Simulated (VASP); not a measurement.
# CH₃Br: constrained molecular dynamics

CH₃Br, molecule in box, 5 atoms in the cell. PBE, constrained or biased molecular dynamics; PAW potentials C, Br, H (PBE set).

Held coordinates: R 1 2.

## Input

INCAR:
```
SYSTEM = H3CBr
PREC = Normal
EDIFF = 1E-5
LREAL = .False.
ALGO = Normal
NELMIN = 4
ISYM = 0
LWAVE = .False.
LCHARG = .False.
IBRION = 0
ISIF = 2
TEBEG = 300
POTIM = 1.0
RANDOM_SEED = 904577 0 0
ENCUT = 400
ISMEAR = 0
SIGMA = 0.02
MDALGO = 2
SMASS = 0
LBLUEOUT = .True.
NSW = 40
```

KPOINTS:
```
k-points
0
Gamma
  1 1 1
```

ICONST:
```
R 1 2 0
R 1 5 7
A 2 1 5 7
M 1 2 5 7
P 1 2 1 5 7
W 1 2 2.32 9 14 7
cX 1 7
X 2 7
```

POSCAR:
```
H3CBr
1.0
    8.0000000000      0.0000000000      0.0000000000
    0.0000000000      8.5000000000      0.0000000000
    0.0000000000      0.0000000000      8.0000000000
C Br H
1 1 3
Direct
    0.4807062500      0.5257588200      0.5019999900
    0.6191312500      0.3742294100      0.3868000000
    0.5585562500      0.6257705900      0.5348624900
    0.4307062400      0.4695588200      0.6132000000
    0.3808687500      0.5607705800      0.4178875000
```

Commands:
```
cat potpaw_PBE.64/C/POTCAR potpaw_PBE.64/Br/POTCAR potpaw_PBE.64/H/POTCAR > POTCAR
mpirun -np 1 vasp_gam > vasp.out
```

## Result

- Mean force dA/dxi (eV per unit): -0.41

The thermostat is set to 300 K; after its first fifth the run averages 366 K.

The constraints are off by 4.9e-06 at most, with SHAKETOL = 1e-05.

ICONST:
```
R 1 2 0
R 1 5 7
A 2 1 5 7
M 1 2 5 7
P 1 2 1 5 7
W 1 2 2.32 9 14 7
cX 1 7
X 2 7
```

REPORT:
```
MDALGO =   2
               SCALING =       0
                 CNEXP =     9.000   14.000
           EQUI_REGIME =      0
          SHAKEMAXITER =      1000
              SHAKETOL =   0.100000E-04
          SHAKETOLSOFT =   0.100000E-04
              SHAKESCA =    2.00000000
           RANDOM_SEED =            904577                0                0

   original number of atomic DOF:         12
   number of independent constraints:      1
   number of active DOF:                  11

========================================
         MD step No.       1
========================================

  Atomic velocities initialized by STEP_tb

  >Monit_coord
   mc> R          1.08595
   mc> A          1.88452
   mc> M          0.95113
   mc> P          1.77957
   mc> W          0.87465
   mc> cX         3.84565
   mc> X          0.61913

  SHAKE converged in   11 steps

  >Const_coord
   cc> R    1.93252   1.93252  0.487664E-05

  >Blue_moon
        lambda        |z|^(-1/2)    GkT           |z|^(-1/2)*(lambda+GkT)
   b_m> -0.539879E+01  0.323133E+01  0.116084E-13 -0.174452E+02

  >Energies
                    E_tot             E_pot             E_kin               EPS                ES
[... 57 lines left out ...]
   mc> M          0.99779
   mc> P          1.77653
   mc> W          0.87465
   mc> cX         3.76258
   mc> X          0.62117

  SHAKE converged in    8 steps

  >Const_coord
   cc> R    1.93252   1.93252  0.394425E-05

  >Blue_moon
        lambda        |z|^(-1/2)    GkT           |z|^(-1/2)*(lambda+GkT)
   b_m> -0.542088E+00  0.323133E+01  0.157561E-14 -0.175166E+01

  >Energies
                    E_tot             E_pot             E_kin               EPS                ES
   e_b>   -0.21654125E+02   -0.21704164E+02    0.14493163E+00    0.36926948E-01   -0.13154586E+00

  >Temperature
               T_sim     T_inst
   tmprt>    300.000    305.791

  >Thermostat:
           s(n+1) sdot(n+1)      s(n)   sdot(n)        Qs
   s_b>  -0.40835   0.05427  -0.46258   0.05419   0.00379

           RANDOM_SEED =            904577               30                0
```

Limits: the run is only 0.04 ps long, so its averages are rough.

VASP 6.6.1 took 127 s on 1 core (Intel Xeon Platinum 8375C @ 2.90GHz (Ice Lake)), a shared host.
